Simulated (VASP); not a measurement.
# LaTe3 under strain, part 2 of 5

How does the pressure of LaTe3 answer to a change of volume? The bands are shown for each cell. All runs use PBEsol. Left out of this account: 1 further run (fields: a reference on another mesh). The start is a computed cell from the Materials Project.

VASP 6.6.1; PBEsol; plane waves and PAW (La, Te).

Still holding for the runs below: Spin-orbit coupling is off here; with elements this heavy it splits and shifts levels by tenths of an eV or more.

So far, pressure (GPa): step 2 (bands, cell as listed) -2.40.

**3. Bands, volume times 1.04**

The cell is expanded evenly, with fractional positions held.

INCAR

```
SYSTEM = LaTe3
PREC = Accurate
ENCUT = 400
EDIFF = 1E-06
NELM = 100
ISMEAR = -1
SIGMA = 0.05
LREAL = .FALSE.
ALGO = Normal
GGA = PS
NBANDS = 49
LASPH = .TRUE.
LORBIT = 11
LWAVE = .FALSE.
LCHARG = .FALSE.
KPAR = 8
```

POSCAR

```
LaTe3
1.0
    4.4860053245      0.0000000000      0.0000000000
    0.0000000000      0.0000000000      4.4897319071
    2.2430026622    -13.7650281255      0.0000000000
La Te
2 6
Direct
    0.8294734600      0.7500000000      0.3410530800
    0.1705265400      0.2500000000      0.6589469200
    0.0734785600      0.7500000000      0.8530428800
    0.9265214400      0.2500000000      0.1469571200
    0.4266317800      0.7500000000      0.1467364400
    0.5733682200      0.2500000000      0.8532635600
    0.7050066000      0.7500000000      0.5899868000
    0.2949934000      0.2500000000      0.4100132000
```

KPOINTS

```
Automatic mesh
0
Gamma
7 7 7
0 0 0
```

KPOINTS_OPT

```
Line mode
12
Line-mode
Reciprocal
  0.00000000   0.00000000   0.00000000 GAMMA
  0.51327625   0.00000000   0.25663812 X

  0.51327625   0.00000000   0.25663812 X
  0.50000000   0.00000000   0.00000000 S

  0.50000000   0.00000000   0.00000000 S
  0.50000000   0.50000000   0.00000000 R

  0.50000000   0.50000000   0.00000000 R
  0.51327625   0.50000000   0.25663812 A

  0.51327625   0.50000000   0.25663812 A
  0.00000000   0.50000000   0.00000000 Z

  0.00000000   0.50000000   0.00000000 Z
  0.00000000   0.00000000   0.00000000 GAMMA

  0.00000000   0.00000000   0.00000000 GAMMA
  0.00000000   0.00000000  -0.50000000 Y

  0.00000000   0.00000000  -0.50000000 Y
  0.48672375   0.00000000  -0.25663812 X1

  0.48672375   0.00000000  -0.25663812 X1
  0.48672375   0.50000000  -0.25663812 A1

  0.48672375   0.50000000  -0.25663812 A1
  0.00000000   0.50000000  -0.50000000 T

  0.00000000   0.50000000  -0.50000000 T
  0.00000000   0.00000000  -0.50000000 Y

  0.00000000   0.50000000   0.00000000 Z
  0.00000000   0.50000000  -0.50000000 T
```

The projector-augmented-wave data sets are La and Te (PBE family, release 64).

Command:

```bash
mpirun -np 8 vasp_std
```

The program printed:

```text
[banner, memory and clock lines left out]
running    8 mpi-ranks, on    1 nodes
 distrk:  each k-point on    1 cores,    8 groups
 distr:  one band on    1 cores,    1 groups

 POSCAR found type information on POSCAR LaTe
 POSCAR found :  2 types and       8 ions
 [... a notice as in an earlier step ...]

 [... a notice as in an earlier step ...]

 LDA part: xc-table for (Slater+PW92), standard interpolation
 POSCAR, INCAR and KPOINTS ok, starting setup
 FFT: planning ... GRIDC
 FFT: planning ... GRID_SOFT
 FFT: planning ... GRID
 WAVECAR not read
 entering main loop
       N       E                     dE             d eps       ncg     rms          rms(c)
DAV:   1     0.503109972599E+03    0.50311E+03   -0.16819E+04  6272   0.102E+03
DAV:   2     0.629954493100E+02   -0.44011E+03   -0.39394E+03  7216   0.237E+02
DAV:   3    -0.314101698181E+02   -0.94406E+02   -0.84982E+02  8051   0.117E+02
DAV:   4    -0.404742950573E+02   -0.90641E+01   -0.89514E+01 10651   0.372E+01
DAV:   5    -0.410975595784E+02   -0.62326E+00   -0.62182E+00 11992   0.874E+00    0.124E+01
DAV:   6    -0.402338450388E+02    0.86371E+00   -0.31847E+00 11440   0.855E+00    0.626E+00
DAV:   7    -0.402250191212E+02    0.88259E-02   -0.11070E+00 10056   0.328E+00    0.425E+00
DAV:   8    -0.402236634976E+02    0.13556E-02   -0.88408E-02 10728   0.123E+00    0.213E+00
DAV:   9    -0.402208193145E+02    0.28442E-02   -0.30600E-02 11048   0.781E-01    0.556E-01
DAV:  10    -0.402209466108E+02   -0.12730E-03   -0.39903E-03 11672   0.215E-01    0.283E-01
DAV:  11    -0.402211483034E+02   -0.20169E-03   -0.99537E-04 11192   0.128E-01    0.847E-02
DAV:  12    -0.402211989107E+02   -0.50607E-04   -0.23059E-04 12064   0.541E-02    0.556E-02
DAV:  13    -0.402212538585E+02   -0.54948E-04   -0.23883E-04 11527   0.500E-02    0.341E-02
DAV:  14    -0.402212594189E+02   -0.55604E-05   -0.33299E-05 12408   0.186E-02    0.249E-02
DAV:  15    -0.402212608509E+02   -0.14320E-05   -0.11184E-05 10439   0.106E-02    0.552E-03
DAV:  16    -0.402212608627E+02   -0.11857E-07   -0.83429E-07  5944   0.440E-03
   1 F= -.40221261E+02 E0= -.40214994E+02  d E =-.125330E-01
 Start KPOINTS_OPT (optional k-point list driver)
k-point batch [1-64\144]
       N       E                     dE             ncg
DAV:   1     0.238004455200E+05   -0.52339E+05     6280
DAV:   2    -0.499599698220E+04   -0.28796E+05     7252
DAV:   3    -0.108362001822E+05   -0.58402E+04     8243
DAV:   4    -0.113552888591E+05   -0.51909E+03    10554
DAV:   5    -0.113913565976E+05   -0.36068E+02    12056
DAV:   6    -0.113946089543E+05   -0.32524E+01    11248
DAV:   7    -0.113947477860E+05   -0.13883E+00    11944
DAV:   8    -0.113947583127E+05   -0.10527E-01    11024
DAV:   9    -0.113947588549E+05   -0.54218E-03    11816
DAV:  10    -0.113947589038E+05   -0.48861E-04     8648
DAV:  11    -0.113947589064E+05   -0.26250E-05     6416
DAV:  12    -0.113947589069E+05   -0.47855E-06     5736
[...]
k-point batch [129-144\144]
       N       E                     dE             ncg
DAV:   1     0.518481425470E+05   -0.81444E+04     1568
DAV:   2     0.445750853860E+05   -0.72731E+04     1805
DAV:   3     0.431088419117E+05   -0.14662E+04     2145
DAV:   4     0.429672679491E+05   -0.14157E+03     2773
DAV:   5     0.429582892671E+05   -0.89787E+01     2992
DAV:   6     0.429572938189E+05   -0.99545E+00     2912
DAV:   7     0.429572490730E+05   -0.44746E-01     2968
DAV:   8     0.429572455224E+05   -0.35506E-02     2896
DAV:   9     0.429572453428E+05   -0.17966E-03     2984
DAV:  10     0.429572453264E+05   -0.16414E-04     2232
DAV:  11     0.429572453254E+05   -0.95199E-06     1792
```

Elapsed: 2.5 min, on 8 MPI ranks of Intel Xeon 6975P-C (Granite Rapids), shared host; peak memory 7.4 GiB.

OUTCAR, selected parts (step 3):

```text
  LATTYP: Found a base centered orthorhombic cell.
 ALAT       =     4.4860053245
 B/A-ratio  =     6.1368755183
 C/A-ratio  =     1.0008307129

 Found     64 irreducible k-points:

   dimension x,y,z NGX =    30 NGY =   30 NGZ =   96
   dimension x,y,z NGXF=    60 NGYF=   60 NGZF=  192

   ENCUT  =  400.0 eV  29.40 Ry    5.42 a.u.   7.32  7.32 22.74*2*pi/ulx,y,z

   NELECT =      58.0000    total number of electrons

 E-fermi :   5.7886

 k-point     1 :       0.0000    0.0000    0.0000
  band No.  band energies     occupation
    ...
     24       5.0822      2.00000
     25       5.1494      1.99999
     26       5.4668      1.99680
     27       5.4708      1.99654
     28       5.5480      1.98387
     29       7.0548      0.00000
     30       7.4244      0.00000
     31       7.6515      0.00000
     32       7.7296      0.00000
     33       7.7406      0.00000
    ...

 k-point     2 :       0.1429    0.0000    0.0000
  band No.  band energies     occupation
    ...
     24       4.7046      2.00000
     25       5.1229      2.00000
     26       5.1481      1.99999
     27       5.3079      1.99987
     28       5.6439      1.89506
     29       7.1654      0.00000
     30       7.1859      0.00000
     31       7.2040      0.00000
     32       7.2685      0.00000
     33       7.3339      0.00000
    ...

  Total       -7.6353211     -5.7642782     -7.6835255     -0.0000000      0.0000000      0.0000000
  in kB      -44.1245808    -33.3118090    -44.4031542     -0.0000000      0.0000000      0.0000000
  external PRESSURE =     -40.6131813 kB  Pullay stress =       0.0000000 kB

  energy-cutoff  :      400.00
  volume of cell :      277.24
      direct lattice vectors                 reciprocal lattice vectors
     4.486005324  0.000000000  0.000000000     0.222915473  0.036323936  0.000000000
     0.000000000  0.000000000  4.489731907     0.000000000  0.000000000  0.222730448
     2.243002662-13.765028126  0.000000000     0.000000000 -0.072647872  0.000000000

 POSITION                                       TOTAL-FORCE (eV/Angst)
 -----------------------------------------------------------------------------------
      4.48601     -4.69461      3.36730         0.000000      0.028413     -0.000000
      2.24300     -9.07042      1.12243        -0.000000     -0.028413      0.000000
      2.24300    -11.74216      3.36730         0.000000      0.242014      0.000000
      4.48601     -2.02287      1.12243        -0.000000     -0.242014     -0.000000
      2.24300     -2.01983      3.36730        -0.000000     -0.254771      0.000000
      4.48601    -11.74520      1.12243         0.000000      0.254771      0.000000
      4.48601     -8.12118      3.36730        -0.000000     -0.017028      0.000000
      2.24300     -5.64384      1.12243         0.000000      0.017028     -0.000000
 -----------------------------------------------------------------------------------
    total drift:                               -0.000000      0.000000      0.000000

  FREE ENERGIE OF THE ION-ELECTRON SYSTEM (eV)
  ---------------------------------------------------
  free  energy   TOTEN  =       -40.2212608627 eV

  energy  without entropy=      -40.2087278515  energy(sigma->0) =      -40.21499436

 total charge
# of ion       s       p       d       f       tot
--------------------------------------------------
    1        2.020   5.630   0.623   0.145   8.418
    2        2.020   5.630   0.623   0.145   8.418
    3        1.419   1.831   0.032   0.000   3.283
    4        1.419   1.831   0.032   0.000   3.283
    5        1.419   1.831   0.032   0.000   3.283
    6        1.419   1.831   0.032   0.000   3.283
    7        1.350   2.072   0.013   0.000   3.436
    8        1.350   2.072   0.013   0.000   3.436
--------------------------------------------------
tot         12.419  22.728   1.401   0.291  36.839

[... 4 parts as in an earlier step ...]

[... 6 further parts left out ...]
```

This step gave:

* free energy (TOTEN): -40.22 eV
* energy at zero smearing: -40.21 eV
* Fermi energy: 5.789 eV
* pressure: -4.061 GPa

The electronic bands at the labelled points (eV, zero at the Fermi level; # counts the bands kept):

| point | #13 | #14 | #15 | #16 | #17 | #18 | #19 | #20 |
| --- | --- | --- | --- | --- | --- | --- | --- | --- |
| Γ | -0.64 | -0.32 | -0.32 | -0.24 | 1.27 | 1.64 | 1.86 | 1.94 |
| 0.55 of the way | -1.18 | -0.91 | -0.85 | -0.24 | 0.21 | 0.33 | 0.51 | 0.51 |
| X | -1.47 | -1.34 | -1.30 | -1.18 | -1.15 | -1.03 | -0.61 | -0.53 |
| 0.55 of the way | -1.47 | -1.36 | -1.30 | -1.20 | -1.17 | -1.02 | -0.59 | -0.56 |
| S | -1.46 | -1.38 | -1.30 | -1.20 | -1.17 | -1.02 | -0.59 | -0.56 |
| 0.55 of the way | -1.34 | -1.20 | -1.07 | -1.02 | 1.58 | 1.62 | 2.02 | 2.04 |
| R | -1.56 | -1.56 | -1.11 | -1.11 | 2.09 | 2.09 | 2.18 | 2.18 |
| 0.45 of the way | -1.55 | -1.55 | -1.11 | -1.11 | 2.09 | 2.09 | 2.18 | 2.18 |
| A | -1.54 | -1.54 | -1.12 | -1.12 | 2.09 | 2.09 | 2.18 | 2.18 |
| 0.55 of the way | -1.27 | -1.27 | -0.96 | -0.96 | 1.21 | 1.21 | 1.65 | 1.65 |
| Z | -1.30 | -1.30 | -1.25 | -1.25 | -1.10 | -1.10 | -0.67 | -0.67 |
| 0.45 of the way | -1.15 | -1.11 | -0.59 | -0.26 | 0.28 | 0.39 | 0.56 | 0.58 |
| Γ | -0.64 | -0.32 | -0.32 | -0.24 | 1.27 | 1.64 | 1.86 | 1.94 |
| 0.45 of the way | -0.64 | -0.39 | -0.32 | -0.32 | 1.27 | 1.63 | 1.87 | 1.95 |
| Y | -0.64 | -0.62 | -0.32 | -0.32 | 1.27 | 1.64 | 1.86 | 1.97 |
| 0.55 of the way | -1.17 | -1.13 | -0.55 | -0.38 | 0.34 | 0.46 | 0.54 | 0.72 |
| X1 | -1.47 | -1.34 | -1.30 | -1.18 | -1.15 | -1.03 | -0.61 | -0.53 |
| 0.45 of the way | -1.40 | -1.15 | -0.98 | -0.94 | 1.10 | 1.15 | 1.57 | 1.62 |
| A1 | -1.54 | -1.54 | -1.12 | -1.12 | 2.09 | 2.09 | 2.18 | 2.18 |
| 0.55 of the way | -1.29 | -1.29 | -0.94 | -0.94 | 1.08 | 1.08 | 1.51 | 1.51 |
| T | -1.51 | -1.51 | -1.24 | -1.24 | -1.07 | -1.07 | -0.51 | -0.51 |
| 0.45 of the way | -1.15 | -0.94 | -0.85 | -0.32 | 0.28 | 0.40 | 0.48 | 0.68 |
| Y | -0.64 | -0.62 | -0.32 | -0.32 | 1.27 | 1.64 | 1.86 | 1.97 |
| jump to Z | -1.30 | -1.30 | -1.25 | -1.25 | -1.10 | -1.10 | -0.67 | -0.67 |
| 0.45 of the way | -1.44 | -1.44 | -1.25 | -1.25 | -1.07 | -1.07 | -0.59 | -0.59 |
| T | -1.51 | -1.51 | -1.24 | -1.24 | -1.07 | -1.07 | -0.51 | -0.51 |

Of the projections kept (La, Te), the largest for each band there; the rest of the weight can lie on other orbitals:

| point | #13 | #14 | #15 | #16 | #17 | #18 | #19 | #20 |
| --- | --- | --- | --- | --- | --- | --- | --- | --- |
| Γ | Te 0.67 | Te 0.78 | Te 0.78 | Te 0.90 | La 0.67 | La 0.76 | La 0.84 | La 0.51 |
| X | Te 0.87 | Te 0.94 | Te 0.90 | Te 0.92 | Te 0.97 | Te 0.92 | Te 0.83 | Te 0.89 |
| S | Te 0.88 | Te 0.95 | Te 0.90 | Te 0.92 | Te 0.97 | Te 0.94 | Te 0.84 | Te 0.86 |
| R | Te 0.84 | Te 0.84 | Te 0.79 | Te 0.79 | La 0.99 | La 0.99 | La 0.98 | La 0.98 |
| A | Te 0.84 | Te 0.84 | Te 0.79 | Te 0.79 | La 0.99 | La 0.99 | La 0.98 | La 0.98 |
| Z | Te 0.96 | Te 0.96 | Te 0.91 | Te 0.91 | Te 0.92 | Te 0.92 | Te 0.86 | Te 0.86 |

Force by atom:

| atom | x (eV/Å) | y (eV/Å) | z (eV/Å) | size |
| --- | --- | --- | --- | --- |
| La1 | 0.000 | 0.028 | 0.000 | 0.028 |
| La2 | 0.000 | -0.028 | 0.000 | 0.028 |
| Te3 | 0.000 | 0.242 | 0.000 | 0.242 |
| Te4 | 0.000 | -0.242 | 0.000 | 0.242 |
| Te5 | 0.000 | -0.255 | 0.000 | 0.255 |
| Te6 | 0.000 | 0.255 | 0.000 | 0.255 |
| Te7 | 0.000 | -0.017 | 0.000 | 0.017 |
| Te8 | 0.000 | 0.017 | 0.000 | 0.017 |

 The pressure is -4.06 GPa.

Between step 2 and this run (cell volume +4.0 %) the value for the pressure moves from -2.40 GPa to -4.06 GPa.

(Part 2 of 5 ends here.)

[Lines on the potential files, build, host, timing and source positions are cut from VASP's logs without a mark.]

[Logs are printed without paths, hosts, clocks, repeated set-up lines and the standing remarks that a program may print on its own settings, such as how far it seeks lower states.]

[Hosts, paths, dates, database ids (printed as entryN), source tags and the programs' standing remarks are cut or masked in the printed files.]

[A measured line is paired with the nearest computed mode of its activity, which favours agreement.]

[In band tables of VASP the shares of atoms and orbitals are scaled to a sum of 1 inside the atoms' spheres.]
